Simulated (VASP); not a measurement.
Computed with PBE GGA, VASP's PBE PAW potentials (set 64) (plane waves; VASP).

The input files of a VASP run:

POSCAR:
```
Ta
1
   -1.5933412981     1.6597305188     1.5933412981
    1.5933412981    -1.6597305188     1.5933412981
    1.5933412981     1.6597305188    -1.5933412981
Ta
1
Direct
  0.0000000000   0.0000000000   0.0000000000
```

**INCAR**
```
! general
SYSTEM  = Ta
PREC    = Accurate
ENCUT   = 480   ! plane-wave cut-off (eV)
LREAL   = .False.   ! projection in real space or not
LASPH   = .True.

! electronic loop
EDIFF   = 1E-7   ! SCF stop (eV)
NELM    = 100   ! most electronic steps
ALGO    = Normal   ! blocked Davidson
LMAXMIX = 6   ! l cut-off of mixed one-centre charges

! smearing
ISMEAR  = 1
SIGMA   = 0.1   ! width (eV)

! functional
GGA     = PE   ! PBE

! ions
ISIF    = 2

! output
LWAVE   = .False.
LCHARG  = .False.
```

KPOINTS:
```
Automatic mesh
0
Gamma
14 14 14
0 0 0
```

POTCAR, in this order: Ta_pv (PBE.64 set). Program: vasp_std.

The resulting files:

OSZICAR:
```
       N       E                     dE             d eps       ncg     rms          rms(c)
DAV:   1     0.432112876600E+02    0.43211E+02   -0.63167E+03  4392   0.111E+03
DAV:   2    -0.115724051603E+02   -0.54784E+02   -0.53978E+02  5644   0.240E+02
DAV:   3    -0.121392942924E+02   -0.56689E+00   -0.55843E+00  4970   0.249E+01
DAV:   4    -0.121422183420E+02   -0.29240E-02   -0.29200E-02  5078   0.157E+00
DAV:   5    -0.121422356490E+02   -0.17307E-04   -0.17306E-04  4861   0.100E-01    0.153E+01
DAV:   6    -0.118318217745E+02    0.31041E+00   -0.32244E-01  4552   0.713E+00    0.770E+00
DAV:   7    -0.117289100569E+02    0.10291E+00   -0.29834E-01  4595   0.653E+00    0.386E-01
DAV:   8    -0.117275513232E+02    0.13587E-02   -0.36590E-03  4785   0.806E-01    0.970E-02
DAV:   9    -0.117275441721E+02    0.71511E-05   -0.80990E-05  4756   0.120E-01    0.351E-02
DAV:  10    -0.117275397760E+02    0.43961E-05   -0.49343E-06  4920   0.318E-02    0.513E-03
DAV:  11    -0.117275401413E+02   -0.36532E-06   -0.19765E-07  4375   0.637E-03    0.376E-04
DAV:  12    -0.117275400930E+02    0.48377E-07   -0.31299E-09  2299   0.668E-04
   1 F= -.11727540E+02 E0= -.11727572E+02  d E =0.949772E-04
```

File OUTCAR:
```
------------------------ aborting loop because EDIFF is reached ----------------------------------------
  FORCE on cell =-STRESS in cart. coord.  units (eV):
  Direction    XX          YY          ZZ          XY          YZ          ZX
  --------------------------------------------------------------------------------------
  Total        2.2674068      1.5999489      2.2674068      0.0000000     -0.0000000      0.0000000
  in kB      215.5384903    152.0902949    215.5384903      0.0000000     -0.0000000      0.0000000
  external PRESSURE =     194.3890918 kB  Pullay stress =       0.0000000 kB
  volume of cell :       16.85
      direct lattice vectors                 reciprocal lattice vectors
    -1.593341298  1.659730519  1.593341298     0.000000000  0.301253724  0.313805963
     1.593341298 -1.659730519  1.593341298     0.313805963  0.000000000  0.313805963
     1.593341298  1.659730519 -1.593341298     0.313805963  0.301253724  0.000000000
 POSITION                                       TOTAL-FORCE (eV/Angst)
 -----------------------------------------------------------------------------------
      0.00000      0.00000      0.00000         0.000000      0.000000     -0.000000
 -----------------------------------------------------------------------------------
    total drift:                                0.000000     -0.000000      0.000000
  FREE ENERGIE OF THE ION-ELECTRON SYSTEM (eV)
  ---------------------------------------------------
  free  energy   TOTEN  =       -11.7275400930 eV

  energy  without entropy=      -11.7276350702  energy(sigma->0) =      -11.72757175
```
(Selected blocks of OUTCAR.)

The compound is Ta in the bcc structure. This cell was strained or had an atom moved on purpose.
